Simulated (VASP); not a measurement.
Calculation: PBE GGA with D3 dispersion (Becke-Johnson damping), VASP's PBE PAW potentials (set 64) (plane waves; VASP).

The input files of a VASP run:

### KPOINTS
```
Automatic mesh
0
Gamma
18 18 1
0 0 0
```

### POSCAR
```
TiSe2 monolayer
1.0
  3.5643038050   0.0000000000   0.0000000000
 -1.7821519025   3.0867777037   0.0000000000
  0.0000000000   0.0000000000  19.5657512593
Se Ti
2 1
Cart
  1.7821536847   1.0289248723   8.2246998159
 -0.0000017822   2.0578528314  11.3410514434
  3.5643038050   0.0000000000   9.7828756297
```

**INCAR**
```
SYSTEM = TiSe2 monolayer
PREC = Accurate
ENCUT = 400
EDIFF = 1E-6
NELM = 100
ALGO = Normal
LREAL = .FALSE.
LASPH = .TRUE.
ISMEAR = 1
SIGMA = 0.1
GGA = PE
IVDW = 12
LMAXMIX = 4
LWAVE = .FALSE.
LCHARG = .FALSE.
IBRION = 2
ISIF = 2
NSW = 30
EDIFFG = -0.02
```

POTCAR, in this order: Se Ti_sv (PBE.64 set). Program: vasp_std.

The resulting files:

**OSZICAR**
```
       N       E                     dE             d eps       ncg     rms          rms(c)
DAV:   1     0.150241956792E+03    0.15024E+03   -0.10192E+04  1480   0.990E+02
DAV:   2    -0.577342260075E+00   -0.15082E+03   -0.14864E+03  1528   0.259E+02
DAV:   3    -0.205861635292E+02   -0.20009E+02   -0.19878E+02  2128   0.850E+01
DAV:   4    -0.214440990077E+02   -0.85794E+00   -0.85758E+00  1584   0.166E+01
DAV:   5    -0.215093950270E+02   -0.65296E-01   -0.65295E-01  1912   0.344E+00    0.123E+01
DAV:   6    -0.199809557833E+02    0.15284E+01   -0.49828E+01  1624   0.492E+01    0.129E+01
DAV:   7    -0.187850026735E+02    0.11960E+01   -0.41592E+01  1704   0.408E+01    0.576E+00
DAV:   8    -0.182177949326E+02    0.56721E+00   -0.56582E+00  1464   0.174E+01    0.180E+00
DAV:   9    -0.181952648710E+02    0.22530E-01   -0.17614E-01  1320   0.350E+00    0.926E-01
DAV:  10    -0.181874210417E+02    0.78438E-02   -0.76673E-02  1752   0.177E+00    0.228E-01
DAV:  11    -0.181871696176E+02    0.25142E-03   -0.83567E-03  1448   0.689E-01    0.198E-01
DAV:  12    -0.181863893666E+02    0.78025E-03   -0.46852E-03  1568   0.462E-01    0.294E-02
DAV:  13    -0.181862847813E+02    0.10459E-03   -0.10396E-03  1328   0.192E-01    0.435E-02
DAV:  14    -0.181864568202E+02   -0.17204E-03   -0.80818E-04  1800   0.185E-01    0.406E-02
DAV:  15    -0.181865861953E+02   -0.12938E-03   -0.19419E-04  1528   0.930E-02    0.808E-03
DAV:  16    -0.181866900676E+02   -0.10387E-03   -0.11353E-05  1392   0.205E-02    0.392E-03
DAV:  17    -0.181867276283E+02   -0.37561E-04   -0.67096E-06  1312   0.132E-02    0.370E-03
DAV:  18    -0.181867438929E+02   -0.16265E-04   -0.16543E-06  1040   0.864E-03    0.197E-03
DAV:  19    -0.181867554371E+02   -0.11544E-04   -0.30033E-06  1176   0.107E-02    0.191E-03
DAV:  20    -0.181867744291E+02   -0.18992E-04   -0.26508E-06  1112   0.106E-02    0.162E-03
DAV:  21    -0.181867782991E+02   -0.38700E-05   -0.18106E-07   872   0.189E-03    0.154E-03
DAV:  22    -0.181867806024E+02   -0.23034E-05   -0.30585E-07   840   0.383E-03    0.263E-04
DAV:  23    -0.181867815860E+02   -0.98355E-06   -0.78813E-08   776   0.120E-03
   1 F= -.19066797E+02 E0= -.19066934E+02  d E =-.190668E+02
       N       E                     dE             d eps       ncg     rms          rms(c)
DAV:   1    -0.181886640226E+02   -0.18834E-02   -0.31386E-01  1184   0.265E+00    0.211E-01
DAV:   2    -0.181898162318E+02   -0.11522E-02   -0.14891E-02  1216   0.723E-01    0.132E-01
DAV:   3    -0.181897776711E+02    0.38561E-04   -0.14014E-03  1752   0.287E-01    0.735E-02
DAV:   4    -0.181897706447E+02    0.70264E-05   -0.87936E-04  1656   0.187E-01    0.699E-02
DAV:   5    -0.181897457729E+02    0.24872E-04   -0.35367E-04  1472   0.134E-01    0.132E-02
DAV:   6    -0.181897463179E+02   -0.54496E-06   -0.12325E-05  1328   0.307E-02    0.413E-03
DAV:   7    -0.181897465063E+02   -0.18845E-06   -0.10796E-06   608   0.756E-03
   2 F= -.19072139E+02 E0= -.19072214E+02  d E =-.534229E-02
       N       E                     dE             d eps       ncg     rms          rms(c)
DAV:   1    -0.181882393948E+02    0.15069E-02   -0.31599E-01  1184   0.266E+00    0.213E-01
DAV:   2    -0.181893980743E+02   -0.11587E-02   -0.14940E-02  1216   0.726E-01    0.134E-01
DAV:   3    -0.181893585557E+02    0.39519E-04   -0.13673E-03  1752   0.286E-01    0.741E-02
DAV:   4    -0.181893541324E+02    0.44233E-05   -0.88043E-04  1640   0.189E-01    0.712E-02
DAV:   5    -0.181893273915E+02    0.26741E-04   -0.36596E-04  1472   0.137E-01    0.131E-02
DAV:   6    -0.181893278880E+02   -0.49648E-06   -0.12499E-05  1312   0.312E-02    0.415E-03
DAV:   7    -0.181893280387E+02   -0.15072E-06   -0.11237E-06   608   0.772E-03
   3 F= -.19074088E+02 E0= -.19074091E+02  d E =-.729100E-02
```

File OUTCAR:
```
------------------------ aborting loop because EDIFF is reached ----------------------------------------
 Edisp (eV)   -0.88476
  FORCE on cell =-STRESS in cart. coord.  units (eV):
  Direction    XX          YY          ZZ          XY          YZ          ZX
  --------------------------------------------------------------------------------------
  Total      -1.19944    -1.19944    -0.12721     0.00000     0.00000     0.00000
  in kB      -8.92712    -8.92712    -0.94677     0.00000     0.00000     0.00000
  external pressure =       -6.27 kB  Pullay stress =        0.00 kB
  volume of cell :      215.27
      direct lattice vectors                 reciprocal lattice vectors
     3.564303805  0.000000000  0.000000000     0.280559698  0.161981214  0.000000000
    -1.782151903  3.086777704  0.000000000     0.000000000  0.323962428  0.000000000
     0.000000000  0.000000000 19.565751259     0.000000000  0.000000000  0.051109717
 POSITION                                       TOTAL-FORCE (eV/Angst)
 -----------------------------------------------------------------------------------
      1.78215      1.02892      8.25074         0.000000     -0.000000      0.008051
     -0.00000      2.05785     11.31501        -0.000000      0.000000     -0.008051
      0.00000      0.00000      9.78288         0.000000      0.000000      0.000000
 -----------------------------------------------------------------------------------
    total drift:                                0.000000      0.000000      0.000000
  FREE ENERGIE OF THE ION-ELECTRON SYSTEM (eV)
  ---------------------------------------------------
  free  energy   TOTEN  =       -19.0740875305 eV

  energy  without entropy=      -19.0740987800  energy(sigma->0) =      -19.07409128

 reached required accuracy - stopping structural energy minimisation
```
(Selected blocks of OUTCAR.)

**CONTCAR**
```
TiSe2 monolayer
   1.00000000000000
     3.5643038050000002    0.0000000000000000    0.0000000000000000
    -1.7821519025000001    3.0867777037000002    0.0000000000000000
     0.0000000000000000    0.0000000000000000   19.5657512593000007
  Se              Ti
     2     1
Direct
     0.6666669999999968    0.3333330000000032    0.4216931452239931
     0.3333330000000032    0.6666669999999968    0.5783068547760070
     0.0000000000000000    0.0000000000000000    0.5000000000000000
```

The cell holds a wide vacuum, so values per volume refer to the whole cell.

The cell is a sheet with vacuum, built from a generated structure.
